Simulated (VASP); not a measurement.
Consider the following.

```yaml
crystal:
  lattice:
    - [0.00000, 2.87431, 2.87431]
    - [2.87431, 0.00000, 2.87431]
    - [2.87431, 2.87431, 0.00000]
  atoms:
    - { symbol: Ge, position: [0.00000, 0.00000, 0.00000] }
    - { symbol: Ge, position: [0.28479, 0.28479, 0.21521] }
```

Computed with PBE GGA, VASP's PBE PAW potentials (set 64) (plane waves; VASP). Numerical set-up: 480 eV cut-off, 10×10×10 Γ-centred mesh, first-order Methfessel-Paxton smearing of 0.10 eV, potentials Ge_d.

### Question
Give the force on each atom (eV/Å).

### Answer

```csv
atom,Fx,Fy,Fz
Ge1,0.000,0.000,1.952
Ge2,0.000,0.000,-1.952
```

### Question
Give the stress tensor in GPa (positive for a compressed cell).

### Answer

```
 1.93  -5.38   0.00
-5.38   1.93   0.00
 0.00   0.00   0.52
```
The pressure is its mean diagonal, 1.46 GPa.

The compound is Ge in the diamond structure. This cell was strained or had an atom moved on purpose.
